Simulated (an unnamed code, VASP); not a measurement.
**InSe: VASP beside the unnamed code**

Wanted: the spread between two codes on one cell, functional and k mesh. The cell is taken from a series of runs on this material, whose earlier steps may have relaxed, scaled, displaced or heated it; both programs get it as it stands.

Main program and level: unnamed code; plane waves, with VASP 6.6.1 beside it; PBEsol.

### 1. The starting structure

The cell holds 4 atoms: 2 In and 2 Se. Its edges and angles: a = 4.196 Å, b = 4.196 Å, c = 34.100 Å, α = 90.0°, β = 90.0°, γ = 120.0°. Vacuum lies along c.

### 2. VASP: zone-centre phonons, PBEsol

Second derivatives magnify differences that forces hide, and they need a tight electronic threshold.

Lines of VASP's logs that name or quote its potential files are left out.

File INCAR:

```
SYSTEM = InSe
PREC = Accurate
ENCUT = 500
EDIFF = 1E-08
NELM = 120
ISMEAR = 0
SIGMA = 0.01
LREAL = .FALSE.
ALGO = Normal
GGA = PS
NBANDS = 25
LORBIT = 11
LWAVE = .FALSE.
LCHARG = .FALSE.
ISIF = 2
IBRION = 8
LASPH = .TRUE.
GGA_COMPAT = .FALSE.
EFERMI = MIDGAP
NELMDL = -8
KPAR = 2
```

File POSCAR:

```
InSe
1.0
    4.1958903665      0.0000000000      0.0000000000
   -2.0979451832      3.6337476489      0.0000000000
    0.0000000000      0.0000000000     34.0999600000
In Se
2 2
Direct
    0.3333333333      0.6666666667      0.3634236532
    0.3333333333      0.6666666667      0.2817383939
    0.6666666666      0.3333333334      0.3977194101
    0.6666666666      0.3333333334      0.2474426370
```

File KPOINTS:

```
Automatic mesh
0
Gamma
9 9 1
0 0 0
```

The projector-augmented-wave data sets are In_d and Se (PBE family, release 64).

On the command line:

```console
> mpirun -np 2 vasp_std
```

Numbers of over 12 decimals in the logs are rounded to 6 here.

Log:

```text
[banner, memory and clock lines left out]
running    2 mpi-ranks, on    1 nodes
 distrk:  each k-point on    1 cores,    2 groups
 distr:  one band on    1 cores,    1 groups

 POSCAR found type information on POSCAR InSe
 POSCAR found :  2 types and       4 ions
|                                                                             |
|               ----> ADVICE to this user running VASP <----                  |
|                                                                             |
|     You enforced a specific xc type in the INCAR file but a different       |
|     [... a line on the potential file left out ...]
|     I HOPE YOU KNOW WHAT YOU ARE DOING!                                     |
|                                                                             |

 LDA part: xc-table for (Slater+PW92), standard interpolation
 POSCAR, INCAR and KPOINTS ok, starting setup
 FFT: planning ... GRIDC
 FFT: planning ... GRID_SOFT
 FFT: planning ... GRID
 WAVECAR not read
 entering main loop
       N       E                     dE             d eps       ncg     rms          rms(c)
DAV:   1     0.291157747502E+03    0.29116E+03   -0.14228E+04   680   0.110E+03
DAV:   2     0.181383806886E+02   -0.27302E+03   -0.26879E+03   724   0.278E+02
DAV:   3    -0.148674083547E+02   -0.33006E+02   -0.32805E+02   790   0.118E+02
DAV:   4    -0.159002205452E+02   -0.10328E+01   -0.10312E+01   725   0.273E+01
DAV:   5    -0.159389440035E+02   -0.38723E-01   -0.38719E-01   927   0.464E+00
DAV:   6    -0.159397052775E+02   -0.76127E-03   -0.76127E-03   911   0.604E-01
DAV:   7    -0.159397284113E+02   -0.23134E-04   -0.23134E-04   911   0.860E-02
DAV:   8    -0.159397288755E+02   -0.46418E-06   -0.46416E-06   959   0.125E-02    0.586E+00
DAV:   9    -0.154602754081E+02    0.47945E+00   -0.10132E+00   785   0.167E+01    0.357E+00
DAV:  10    -0.154300669466E+02    0.30208E-01   -0.47135E-01   849   0.509E+00    0.872E-01
DAV:  11    -0.154250128868E+02    0.50541E-02   -0.45883E-02   891   0.256E+00    0.524E-01
DAV:  12    -0.154255546959E+02   -0.54181E-03   -0.62887E-03   648   0.405E-01    0.112E-01
DAV:  13    -0.154255695094E+02   -0.14814E-04   -0.46862E-04   959   0.211E-01    0.691E-02
DAV:  14    -0.154256353070E+02   -0.65798E-04   -0.27330E-04   675   0.903E-02    0.168E-02
[...]
DAV:  23    -0.154258158600E+02   -0.20902E-05   -0.90461E-08   565   0.662E-04    0.220E-04
DAV:  24    -0.154258167948E+02   -0.93474E-06   -0.10430E-08   505   0.448E-04    0.869E-05
DAV:  25    -0.154258174141E+02   -0.61935E-06   -0.77034E-09   491   0.454E-04    0.796E-05
DAV:  26    -0.154258175332E+02   -0.11908E-06    0.90279E-10   560   0.136E-04    0.384E-05
DAV:  27    -0.154258178356E+02   -0.30242E-06   -0.34024E-09   465   0.155E-04    0.253E-05
DAV:  28    -0.154258178722E+02   -0.36598E-07    0.12028E-09   539   0.927E-05    0.120E-05
DAV:  29    -0.154258179039E+02   -0.31677E-07    0.11802E-09   474   0.592E-05    0.110E-05
DAV:  30    -0.154258179096E+02   -0.57235E-08    0.13453E-09   436   0.461E-05
   1 F= -.15425818E+02 E0= -.15425818E+02  d E =0.000000E+00
 Linear response reoptimize wavefunctions to high precision
DAV:   1    -0.154258179144E+02   -0.47366E-08    0.13397E-09   450   0.297E-05
DAV:   2    -0.154258179143E+02    0.10914E-10    0.13447E-09   409   0.176E-05
DAV:   3    -0.154258179146E+02   -0.22919E-09    0.13465E-09   340   0.113E-05
 Linear response DOF=           4
 Linear response progress:
  Degree of freedom:   1/  4
       N       E                     dE             d eps       ncg     rms          rms(c)
RMM:   1    -0.232275883315E+00   -0.23228E+00   -0.11718E-01  2924   0.425E+00
RMM:   2    -0.234274563418E+00   -0.19987E-02   -0.17267E-02  3255   0.100E+00    0.946E-02
RMM:   3    -0.234332370483E+00   -0.57807E-04   -0.22736E-03  3706   0.333E-01    0.366E-02
RMM:   4    -0.234214185767E+00    0.11818E-03   -0.21392E-04  3792   0.114E-01    0.279E-02
RMM:   5    -0.234188829742E+00    0.25356E-04   -0.28707E-05  3856   0.427E-02    0.572E-03
RMM:   6    -0.234174258109E+00    0.14572E-04   -0.55360E-06  3988   0.171E-02    0.218E-03
RMM:   7    -0.234171000005E+00    0.32581E-05    0.91547E-08  4074   0.611E-03    0.121E-03
RMM:   8    -0.234167975419E+00    0.30246E-05    0.11593E-06  3829   0.272E-03    0.423E-04
RMM:   9    -0.234169725674E+00   -0.17503E-05    0.31332E-07  4172   0.131E-03    0.355E-04
RMM:  10    -0.234169867657E+00   -0.14198E-06    0.22453E-07  4489   0.671E-04    0.383E-04
RMM:  11    -0.234169846169E+00    0.21488E-07    0.14793E-07  4060   0.371E-04    0.517E-04
RMM:  12    -0.234170175680E+00   -0.32951E-06    0.73773E-08  3382   0.291E-04    0.109E-04
RMM:  13    -0.234170064403E+00    0.11128E-06    0.38951E-08  4219   0.176E-04    0.898E-05
RMM:  14    -0.234169992125E+00    0.72278E-07    0.19345E-08  4269   0.120E-04    0.101E-04
RMM:  15    -0.234169939875E+00    0.52249E-07    0.48476E-09  4028   0.950E-05    0.125E-04
RMM:  16    -0.234169918219E+00    0.21656E-07    0.19839E-09  4191   0.813E-05    0.109E-04
RMM:  17    -0.234169913514E+00    0.47054E-08   -0.19764E-09  4215   0.716E-05    0.817E-05
 first order change of Fermi-energy   0.46124E-06
 force on displaced ion       1 direction 1 :  -4.377  -0.000   0.000
 Linear response progress:
  Degree of freedom:   2/  4
       N       E                     dE             d eps       ncg     rms          rms(c)
RMM:   1    -0.249422417028E+00   -0.24942E+00   -0.10460E-01   808   0.448E+00
RMM:   2    -0.251910557181E+00   -0.24881E-02   -0.22600E-02   929   0.119E+00    0.130E-01
RMM:   3    -0.251899989288E+00    0.10568E-04   -0.31791E-03  1103   0.426E-01    0.535E-02
RMM:   4    -0.251692290651E+00    0.20770E-03   -0.32554E-04  1114   0.131E-01    0.385E-02
RMM:   5    -0.251582938707E+00    0.10935E-03   -0.41696E-05  1114   0.505E-02    0.193E-02
RMM:   6    -0.251530120044E+00    0.52819E-04   -0.15128E-05  1097   0.268E-02    0.442E-03
RMM:   7    -0.251544859780E+00   -0.14740E-04   -0.34526E-06  1132   0.982E-03    0.427E-03
RMM:   8    -0.251551187237E+00   -0.63275E-05   -0.26384E-07  1113   0.485E-03    0.199E-03
RMM:   9    -0.251554257609E+00   -0.30704E-05   -0.15102E-06  1195   0.231E-03    0.175E-03
RMM:  10    -0.251553970427E+00    0.28718E-06    0.27997E-07  1197   0.905E-04    0.172E-03
RMM:  11    -0.251554328551E+00   -0.35812E-06    0.65504E-07   984   0.958E-04    0.136E-03
RMM:  12    -0.251553210168E+00    0.11184E-05    0.27404E-07  1137   0.473E-04    0.195E-04
RMM:  13    -0.251552814403E+00    0.39576E-06   -0.15308E-07  1094   0.241E-04    0.992E-05
RMM:  14    -0.251551829255E+00    0.98515E-06    0.92562E-08  1047   0.339E-04    0.214E-04
RMM:  15    -0.251551903778E+00   -0.74523E-07   -0.64859E-08  1059   0.185E-04    0.169E-04
RMM:  16    -0.251552477035E+00   -0.57326E-06    0.23791E-08  1156   0.161E-04    0.605E-05
RMM:  17    -0.251552550256E+00   -0.73221E-07   -0.19901E-08  1195   0.973E-05    0.520E-05
RMM:  18    -0.251552510001E+00    0.40254E-07    0.83482E-08  1127   0.694E-05    0.359E-05
RMM:  19    -0.251552516391E+00   -0.63897E-08    0.71608E-08  1238   0.573E-05    0.136E-05
 first order change of Fermi-energy   0.19692E+00
 force on displaced ion       1 direction 3 :   0.000   0.000  -9.977
 Linear response progress:
  Degree of freedom:   3/  4
       N       E                     dE             d eps       ncg     rms          rms(c)
RMM:   1    -0.830168190734E-01   -0.83017E-01    0.86369E-02  4167   0.145E+00
RMM:   2    -0.807931543042E-01    0.22237E-02   -0.13031E-03  3061   0.481E-01    0.113E-01
RMM:   3    -0.813181646686E-01   -0.52501E-03   -0.99262E-04  3781   0.192E-01    0.462E-02
RMM:   4    -0.814968319281E-01   -0.17867E-03   -0.13360E-04  3768   0.631E-02    0.151E-02
RMM:   5    -0.815562189038E-01   -0.59387E-04   -0.12076E-05  3943   0.215E-02    0.647E-03
RMM:   6    -0.815475646808E-01    0.86542E-05   -0.13297E-06  3916   0.684E-03    0.206E-03
RMM:   7    -0.815495768590E-01   -0.20122E-05   -0.61514E-07  3995   0.217E-03    0.810E-04
RMM:   8    -0.815529347403E-01   -0.33579E-05   -0.45426E-07  3907   0.106E-03    0.260E-04
RMM:   9    -0.815531877280E-01   -0.25299E-06    0.11540E-07  4201   0.423E-04    0.115E-04
RMM:  10    -0.815531802998E-01    0.74282E-08   -0.51415E-07  4233   0.195E-04    0.382E-05
RMM:  11    -0.815531423874E-01    0.37912E-07   -0.23657E-07  3981   0.116E-04    0.295E-05
RMM:  12    -0.815531516575E-01   -0.92701E-08   -0.31775E-07  4307   0.843E-05    0.212E-05
RMM:  13    -0.815531706615E-01   -0.19004E-07   -0.27705E-07  3722   0.721E-05    0.296E-06
RMM:  14    -0.815531652531E-01    0.54084E-08   -0.26414E-07  3335   0.684E-05    0.191E-06
RMM:  15    -0.815531648308E-01    0.42225E-09   -0.29098E-07  2479   0.664E-05    0.506E-07
RMM:  16    -0.815531640822E-01    0.74858E-09   -0.27689E-07  2213   0.659E-05    0.276E-07
RMM:  17    -0.815531639639E-01    0.11830E-09   -0.28830E-07  1720   0.656E-05    0.724E-08
 first order change of Fermi-energy   0.33381E-05
 force on displaced ion       3 direction 1 :  -4.579  -0.001  -0.000
 Linear response progress:
  Degree of freedom:   4/  4
       N       E                     dE             d eps       ncg     rms          rms(c)
RMM:   1    -0.109378905255E+00   -0.10938E+00    0.89623E-02  1170   0.140E+00
RMM:   2    -0.108159672365E+00    0.12192E-02   -0.16851E-03   912   0.416E-01    0.104E-01
RMM:   3    -0.108187732615E+00   -0.28060E-04   -0.52060E-04  1104   0.174E-01    0.437E-02
RMM:   4    -0.108196668842E+00   -0.89362E-05   -0.13122E-04  1135   0.545E-02    0.214E-02
RMM:   5    -0.108185762775E+00    0.10906E-04   -0.35776E-05  1160   0.270E-02    0.893E-03
RMM:   6    -0.108168520827E+00    0.17242E-04    0.74901E-06  1063   0.102E-02    0.513E-03
RMM:   7    -0.108165692463E+00    0.28284E-05   -0.45283E-06  1170   0.386E-03    0.391E-03
RMM:   8    -0.108167024824E+00   -0.13324E-05   -0.17977E-06  1078   0.168E-03    0.108E-03
RMM:   9    -0.108166617715E+00    0.40711E-06   -0.24319E-06  1146   0.144E-03    0.287E-04
RMM:  10    -0.108166535400E+00    0.82315E-07   -0.11225E-06  1185   0.511E-04    0.368E-04
RMM:  11    -0.108166975724E+00   -0.44032E-06   -0.72390E-08   987   0.473E-04    0.519E-04
RMM:  12    -0.108167152200E+00   -0.17648E-06    0.14003E-07  1142   0.195E-04    0.755E-05
RMM:  13    -0.108167992951E+00   -0.84075E-06    0.12174E-07  1143   0.311E-04    0.221E-04
RMM:  14    -0.108168224524E+00   -0.23157E-06   -0.21089E-07  1056   0.173E-04    0.740E-05
RMM:  15    -0.108168261850E+00   -0.37326E-07    0.13262E-07  1155   0.131E-04    0.651E-05
RMM:  16    -0.108168262045E+00   -0.19546E-09    0.14878E-07  1057   0.719E-05    0.470E-05
RMM:  17    -0.108168245084E+00    0.16962E-07    0.15032E-07  1070   0.790E-05    0.106E-05
RMM:  18    -0.108168238106E+00    0.69779E-08    0.31945E-08  1178   0.547E-05    0.674E-06
 first order change of Fermi-energy  -0.20577E+00
 force on displaced ion       3 direction 3 :  -0.000   0.000  -5.258
 Linear response finished
```

OUTCAR, selected parts (step 2):

```text
ion  position               nearest neighbor table
   1  0.333  0.667  0.363-   3 2.69   3 2.69   3 2.69   2 2.79
   2  0.333  0.667  0.282-   4 2.69   4 2.69   4 2.69   1 2.79
   3  0.667  0.333  0.398-   1 2.69   1 2.69   1 2.69
   4  0.667  0.333  0.247-   2 2.69   2 2.69   2 2.69

  LATTYP: Found a hexagonal cell.
 ALAT       =     4.1958903665
 C/A-ratio  =     8.1269902265

 Subroutine GETGRP returns: Found 12 space group operations
 (whereof  6 operations were pure point group operations)

The static configuration has the point symmetry C_3v.
 The point group associated with its full space group is D_3h.

 Found     12 irreducible k-points:

   k-points           NKPTS =     12   k-points in BZ     NKDIM =     12   number of bands    NBANDS=     25

   dimension x,y,z NGX =    32 NGY =   32 NGZ =  250
   dimension x,y,z NGXF=    64 NGYF=   64 NGZF=  500

   ENCUT  =  500.0 eV  36.75 Ry    6.06 a.u.   7.65  7.65 62.17*2*pi/ulx,y,z

   NELECT =      38.0000    total number of electrons

 k-points in reciprocal lattice and weights: Automatic mesh
   0.00000000  0.00000000  0.00000000       0.012
   0.11111111 -0.00000000  0.00000000       0.074
   0.22222222 -0.00000000  0.00000000       0.074
   0.33333333  0.00000000  0.00000000       0.074
   0.44444444 -0.00000000  0.00000000       0.074
   0.11111111  0.11111111  0.00000000       0.074
   0.22222222  0.11111111  0.00000000       0.148
   0.33333333  0.11111111  0.00000000       0.148
   0.44444444  0.11111111  0.00000000       0.074
   0.22222222  0.22222222  0.00000000       0.074
   0.33333333  0.22222222  0.00000000       0.148
   0.33333333  0.33333333  0.00000000       0.025

 average (electrostatic) potential at core
       1-104.1794       2-104.1794       3 -61.1468       4 -61.1468

  Total       -2.6340182     -2.6340182      0.0163493     -0.0000000      0.0000000      0.0000000
  in kB       -8.1170194     -8.1170194      0.0503821     -0.0000000      0.0000000      0.0000000
  external PRESSURE =      -5.3945522 kB  Pullay stress =       0.0000000 kB

  energy-cutoff  :      500.00
  volume of cell :      519.92
      direct lattice vectors                 reciprocal lattice vectors
     4.195890366  0.000000000  0.000000000     0.238328439  0.137598988  0.000000000
    -2.097945183  3.633747649  0.000000000     0.000000000  0.275197976  0.000000000
     0.000000000  0.000000000 34.099960000     0.000000000  0.000000000  0.029325548

 POSITION                                       TOTAL-FORCE (eV/Angst)
 -----------------------------------------------------------------------------------
     -0.00000      2.42250     12.39273         0.000000      0.000000     -0.018081
     -0.00000      2.42250      9.60727        -0.000000      0.000000      0.018081
      2.09795      1.21125     13.56222         0.000000     -0.000000      0.017634
      2.09795      1.21125      8.43778         0.000000     -0.000000     -0.017634
 -----------------------------------------------------------------------------------
    total drift:                                0.000001     -0.000001      0.000007

 Eigenvectors and eigenvalues of the dynamical matrix
 ----------------------------------------------------

   1 f  =    6.208130 THz    39.006830 2PiTHz  207.080918 cm-1    25.674750 meV
             X         Y         Z           dx          dy          dz
     -0.000000  2.422498 12.392732     0.000000    0.000000    0.613904
     -0.000000  2.422498  9.607268     0.000000    0.000000   -0.613904
      2.097945  1.211249 13.562216    -0.000000   -0.000000   -0.350888
      2.097945  1.211249  8.437784    -0.000000   -0.000000    0.350888

   2 f  =    5.237443 THz    32.907825 2PiTHz  174.702292 cm-1    21.660314 meV
             X         Y         Z           dx          dy          dz
     -0.000000  2.422498 12.392732     0.000000    0.000000    0.451670
     -0.000000  2.422498  9.607268     0.000000    0.000000    0.451670
      2.097945  1.211249 13.562216    -0.000000   -0.000000   -0.544053
      2.097945  1.211249  8.437784    -0.000000   -0.000000   -0.544053

   3 f  =    4.851329 THz    30.481801 2PiTHz  161.822928 cm-1    20.063477 meV
             X         Y         Z           dx          dy          dz
     -0.000000  2.422498 12.392732    -0.264106   -0.365978   -0.000000
     -0.000000  2.422498  9.607268    -0.264106   -0.365978    0.000000
      2.097945  1.211249 13.562216     0.318539    0.441408   -0.000000
      2.097945  1.211249  8.437784     0.318539    0.441408   -0.000000

   4 f  =    4.851329 THz    30.481801 2PiTHz  161.822928 cm-1    20.063477 meV
             X         Y         Z           dx          dy          dz
     -0.000000  2.422498 12.392732     0.365978   -0.264106    0.000000
     -0.000000  2.422498  9.607268     0.365978   -0.264106    0.000000
      2.097945  1.211249 13.562216    -0.441408    0.318539    0.000000
      2.097945  1.211249  8.437784    -0.441408    0.318539    0.000000

   5 f  =    4.720442 THz    29.659411 2PiTHz  157.456990 cm-1    19.522170 meV
             X         Y         Z           dx          dy          dz
     -0.000000  2.422498 12.392732    -0.252770   -0.350266    0.000000
     -0.000000  2.422498  9.607268     0.252770    0.350266   -0.000000
      2.097945  1.211249 13.562216     0.327611    0.453974    0.000000
      2.097945  1.211249  8.437784    -0.327611   -0.453974    0.000000

   6 f  =    4.720442 THz    29.659411 2PiTHz  157.456990 cm-1    19.522170 meV
             X         Y         Z           dx          dy          dz
     -0.000000  2.422498 12.392732     0.350266   -0.252770   -0.000000
     -0.000000  2.422498  9.607268    -0.350266    0.252770   -0.000000
      2.097945  1.211249 13.562216    -0.453974    0.327611   -0.000000
      2.097945  1.211249  8.437784     0.453974   -0.327611   -0.000000

   7 f  =    3.008581 THz    18.903470 2PiTHz  100.355450 cm-1    12.442484 meV
             X         Y         Z           dx          dy          dz
     -0.000000  2.422498 12.392732     0.000000    0.000000   -0.350888
     -0.000000  2.422498  9.607268    -0.000000    0.000000    0.350888
      2.097945  1.211249 13.562216    -0.000000   -0.000000   -0.613904
      2.097945  1.211249  8.437784    -0.000000   -0.000000    0.613904

   8 f  =    1.078109 THz     6.773959 2PiTHz   35.961847 cm-1     4.458699 meV
             X         Y         Z           dx          dy          dz
     -0.000000  2.422498 12.392732     0.327631    0.453960    0.000000
     -0.000000  2.422498  9.607268    -0.327631   -0.453960   -0.000000
      2.097945  1.211249 13.562216     0.252785    0.350255    0.000000
      2.097945  1.211249  8.437784    -0.252785   -0.350255   -0.000000

   9 f  =    1.078109 THz     6.773959 2PiTHz   35.961847 cm-1     4.458699 meV
             X         Y         Z           dx          dy          dz
     -0.000000  2.422498 12.392732    -0.453960    0.327631    0.000000
     -0.000000  2.422498  9.607268     0.453960   -0.327631    0.000000
      2.097945  1.211249 13.562216    -0.350255    0.252785    0.000000
      2.097945  1.211249  8.437784     0.350255   -0.252785    0.000000

  10 f/i=    0.000436 THz     0.002737 2PiTHz    0.014528 cm-1     0.001801 meV
             X         Y         Z           dx          dy          dz
     -0.000000  2.422498 12.392732    -0.208048   -0.503015    0.000000
     -0.000000  2.422498  9.607268    -0.208048   -0.503015    0.000000
      2.097945  1.211249 13.562216    -0.172496   -0.417058    0.000000
      2.097945  1.211249  8.437784    -0.172496   -0.417058    0.000000

  11 f/i=    0.000436 THz     0.002737 2PiTHz    0.014528 cm-1     0.001801 meV
             X         Y         Z           dx          dy          dz
     -0.000000  2.422498 12.392732    -0.503015    0.208048   -0.000000
     -0.000000  2.422498  9.607268    -0.503015    0.208048   -0.000000
      2.097945  1.211249 13.562216    -0.417058    0.172496   -0.000000
      2.097945  1.211249  8.437784    -0.417058    0.172496   -0.000000

  12 f/i=    0.002875 THz     0.018065 2PiTHz    0.095906 cm-1     0.011891 meV
             X         Y         Z           dx          dy          dz
     -0.000000  2.422498 12.392732     0.000000   -0.000000   -0.544053
     -0.000000  2.422498  9.607268     0.000000   -0.000000   -0.544053
      2.097945  1.211249 13.562216     0.000000   -0.000000   -0.451670
      2.097945  1.211249  8.437784     0.000000   -0.000000   -0.451670

 ELASTIC MODULI CONTR FROM IONIC RELAXATION (kBar)
 Direction    XX          YY          ZZ          XY          YZ          ZX
 --------------------------------------------------------------------------------
 XX         -62.9459    -36.0538    -44.2986     -0.0000      0.0000     -0.0000
 YY         -36.0538    -62.9459    -44.2986     -0.0000     -0.0000      0.0000
 ZZ         -44.2986    -44.2986   -170.2087     -0.0000      0.0000     -0.0000
 XY          -0.0000     -0.0000     -0.0000    -13.4460     -0.0000     -0.0000
 YZ           0.0000     -0.0000      0.0000     -0.0000    -56.9123     -0.0000
 ZX          -0.0000      0.0000     -0.0000     -0.0000     -0.0000    -68.8280
 --------------------------------------------------------------------------------
```

[end of part 1 of 2]

[Lines on the potential files, build, host, timing and source positions are cut from VASP's logs without a mark.]

[Logs are printed without paths, hosts, clocks, repeated set-up lines and the standing remarks that a program may print on its own settings, such as how far it seeks lower states.]

[Hosts, paths, dates, database ids (printed as entryN), source tags and the programs' standing remarks are cut or masked in the printed files.]

[VASP runs that did not converge can be left out without a line of their own.]
